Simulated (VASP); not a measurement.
These are LDA (Ceperley-Alder, Perdew-Zunger), VASP's LDA PAW potentials (set 64) (plane waves; VASP) values and carry that method's errors.

VASP ran on this input.

### POSCAR
```
ZrN
1
   -0.0000000000     2.2642434504     2.2642434504
    2.2642434504     0.0000000000     2.2642434504
    2.2642434504     2.2642434504    -0.0000000000
Zr N
1 1
Direct
  0.5000000000   0.5000000000   0.5000000000
  1.0000000000   1.0000000000   0.0000000000
```

KPOINTS:
```
Regular mesh
0
Gamma
 13 13 13
0 0 0
```

**INCAR**
```
! general
SYSTEM  = ZrN
PREC    = Accurate
ENCUT   = 520
LREAL   = .FALSE.
LASPH   = .TRUE.

! electronic loop
EDIFF   = 1E-6
NELM    = 100
ALGO    = Normal
LMAXMIX = 4

! smearing
ISMEAR  = 1
SIGMA   = 0.1

! ions
IBRION  = 2
NSW     = 60
ISIF    = 3
EDIFFG  = -0.01

! output
LWAVE   = .FALSE.
LCHARG  = .FALSE.
```

POTCAR, in this order: Zr_sv N (LDA.64 set). Program: vasp_std.

The run wrote:

File OSZICAR:
```
       N       E                     dE             d eps       ncg     rms          rms(c)
DAV:   1     0.114382634868E+03    0.11438E+03   -0.92671E+03  2016   0.140E+03
DAV:   2    -0.185345948686E+02   -0.13292E+03   -0.12651E+03  2404   0.363E+02
DAV:   3    -0.256748070794E+02   -0.71402E+01   -0.70534E+01  3468   0.756E+01
DAV:   4    -0.258488805481E+02   -0.17407E+00   -0.17397E+00  2448   0.803E+00
DAV:   5    -0.258510703277E+02   -0.21898E-02   -0.21896E-02  2960   0.869E-01    0.243E+01
DAV:   6    -0.225658017497E+02    0.32853E+01   -0.17520E+01  2328   0.338E+01    0.106E+01
DAV:   7    -0.224507626601E+02    0.11504E+00   -0.10656E+00  2664   0.847E+00    0.710E+00
DAV:   8    -0.224225329708E+02    0.28230E-01   -0.17451E-01  2312   0.383E+00    0.888E-01
DAV:   9    -0.224191746495E+02    0.33583E-02   -0.36462E-02  2580   0.132E+00    0.391E-01
DAV:  10    -0.224189383252E+02    0.23632E-03   -0.33876E-03  2292   0.679E-01    0.220E-01
DAV:  11    -0.224189096032E+02    0.28722E-04   -0.25834E-04  2280   0.202E-01    0.504E-02
DAV:  12    -0.224189054171E+02    0.41861E-05   -0.88218E-06  2688   0.341E-02    0.277E-03
DAV:  13    -0.224189053981E+02    0.18956E-07   -0.34025E-07  1368   0.762E-03
   1 F= -.22418905E+02 E0= -.22418868E+02  d E =-.224189E+02
```

File OUTCAR:
```
------------------------ aborting loop because EDIFF is reached ----------------------------------------
  FORCE on cell =-STRESS in cart. coord.  units (eV):
  Direction    XX          YY          ZZ          XY          YZ          ZX
  --------------------------------------------------------------------------------------
  Total        0.0058672      0.0058672      0.0058672     -0.0000000      0.0000000      0.0000000
  in kB        0.4048924      0.4048924      0.4048924     -0.0000000      0.0000000      0.0000000
  external PRESSURE =       0.4048924 kB  Pullay stress =       0.0000000 kB
  volume of cell :       23.22
      direct lattice vectors                 reciprocal lattice vectors
     0.000000000  2.264243450  2.264243450    -0.220824311  0.220824311  0.220824311
     2.264243450  0.000000000  2.264243450     0.220824311 -0.220824311  0.220824311
     2.264243450  2.264243450  0.000000000     0.220824311  0.220824311 -0.220824311
  FREE ENERGIE OF THE ION-ELECTRON SYSTEM (eV)
  ---------------------------------------------------
  free  energy   TOTEN  =       -22.4189053981 eV

  energy  without entropy=      -22.4187931691  energy(sigma->0) =      -22.41886799

 reached required accuracy - stopping structural energy minimisation
```
(Selected blocks of OUTCAR.)

The structure comes from a computed database's ZrN entry (Fm-3m); how it stands against other phases isn't given here. It was relaxed first. The start is the result of an earlier pass. The electron count is odd and the run is not spin-polarised, which forces a metal.
